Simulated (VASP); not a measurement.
Here is the system:

```yaml
crystal:
  lattice:
    - [0.00000, 3.24157, 3.24157]
    - [3.24157, 0.00000, 3.24157]
    - [3.24157, 3.24157, 0.00000]
  atoms:
    - { symbol: Mg, position: [0.25000, 0.25000, 0.25000] }
    - { symbol: Mg, position: [0.75000, 0.75000, 0.75000] }
    - { symbol: Ge, position: [0.00000, 0.00000, 0.00000] }
```

Method: MS2 meta-GGA, VASP's PBE PAW potentials (set 64) (plane waves; VASP 6.6.1). Run with 520 eV cut-off, 6×6×6 Γ-centred mesh, Gaussian smearing of 0.050 eV, potentials Mg Ge_d.

Give the stress tensor in GPa (positive for a compressed cell).

```
-3.04   0.00   0.00
 0.00  -3.04   0.00
 0.00   0.00  -3.04
```
The pressure is its mean diagonal, -3.04 GPa.

The compound is Mg2Ge in the antifluorite structure. This cell is one point of a volume scan, at 1.06 of the reference volume.
